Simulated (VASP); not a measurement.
Calculation: PBE GGA, VASP's PBE PAW potentials (set 64) (plane waves; VASP 6.6.1).

Input for VASP

KPOINTS:
```
Regular mesh
0
G
 11 11 6
```

File POSCAR:
```
Tm
1
    1.7228200000    -3.1496580000     0.0000000000
    1.7228200000     3.1496580000     0.0000000000
    0.0000000000     0.0000000000     5.5545180000
Tm
2
Direct
  0.3333330000   0.6666670000   0.2500000000
  0.6723880000   0.3390540000   0.7500000000
```

INCAR:
```
# general
SYSTEM  = Tm
PREC    = Accurate
ENCUT   = 400
LREAL   = .FALSE.
LASPH   = .TRUE.

# electronic loop
EDIFF   = 1E-6
NELM    = 100
ALGO    = Normal
LMAXMIX = 6

# smearing
ISMEAR  = 1
SIGMA   = 0.1

# functional
GGA     = PE

# ions
ISIF    = 2

# output
LWAVE   = .FALSE.
LCHARG  = .FALSE.
```

POTCAR, in this order: Tm_3 (PBE.64 set). Program: vasp_std.

The resulting files:

OSZICAR:
```
       N       E                     dE             d eps       ncg     rms          rms(c)
DAV:   1     0.532562287267E+02    0.53256E+02   -0.75530E+03  6408   0.109E+03
DAV:   2    -0.507652024338E+01   -0.58333E+02   -0.57278E+02  6709   0.347E+02
DAV:   3    -0.882311411583E+01   -0.37466E+01   -0.34618E+01 10422   0.543E+01
DAV:   4    -0.892623337890E+01   -0.10312E+00   -0.99861E-01 10039   0.773E+00
DAV:   5    -0.892746959006E+01   -0.12362E-02   -0.12354E-02  8898   0.753E-01    0.237E+01
DAV:   6    -0.892279735834E+01    0.46722E-02   -0.33057E-02  9838   0.218E+00    0.141E+01
DAV:   7    -0.893600333640E+01   -0.13206E-01   -0.58010E-02  9516   0.281E+00    0.381E-01
DAV:   8    -0.893575438149E+01    0.24895E-03   -0.33444E-03  8230   0.529E-01    0.919E-02
DAV:   9    -0.893576980006E+01   -0.15419E-04   -0.25742E-04 10403   0.167E-01    0.307E-02
DAV:  10    -0.893576262612E+01    0.71739E-05   -0.27358E-05  9067   0.529E-02    0.372E-02
DAV:  11    -0.893576334406E+01   -0.71794E-06   -0.26663E-06  6413   0.157E-02
   1 F= -.89357633E+01 E0= -.89360249E+01  d E =0.784773E-03
```

**OUTCAR**
```
------------------------ aborting loop because EDIFF is reached ----------------------------------------
  FORCE on cell =-STRESS in cart. coord.  units (eV):
  Direction    XX          YY          ZZ          XY          YZ          ZX
  --------------------------------------------------------------------------------------
  Total        0.9406728     -0.4895075     -0.0814377     -0.0234833      0.0000000      0.0000000
  in kB       25.0016963    -13.0103883     -2.1644951     -0.6241515      0.0000000      0.0000000
  external PRESSURE =       3.2756043 kB  Pullay stress =       0.0000000 kB
  volume of cell :       60.28
      direct lattice vectors                 reciprocal lattice vectors
     1.722820000 -3.149658000  0.000000000     0.290221846 -0.158747394  0.000000000
     1.722820000  3.149658000  0.000000000     0.290221846  0.158747394  0.000000000
     0.000000000  0.000000000  5.554518000     0.000000000  0.000000000  0.180033623
 POSITION                                       TOTAL-FORCE (eV/Angst)
 -----------------------------------------------------------------------------------
      1.72282      1.04989      1.38863         0.028880     -0.070819      0.000000
      1.74253     -1.04989      4.16589        -0.028880      0.070819      0.000000
 -----------------------------------------------------------------------------------
    total drift:                               -0.000003      0.000000     -0.000000
  FREE ENERGIE OF THE ION-ELECTRON SYSTEM (eV)
  ---------------------------------------------------
  free  energy   TOTEN  =        -8.9357633441 eV

  energy  without entropy=       -8.9365481168  energy(sigma->0) =       -8.93602493
```
(Selected blocks of OUTCAR.)

The 4f electrons are frozen in the core of the lanthanide potential, so 4f levels, which can set the real gap, and their magnetism are missing.

The compound is Tm in the hcp structure. The cell was not relaxed at this level, atoms are displaced from their ideal sites.
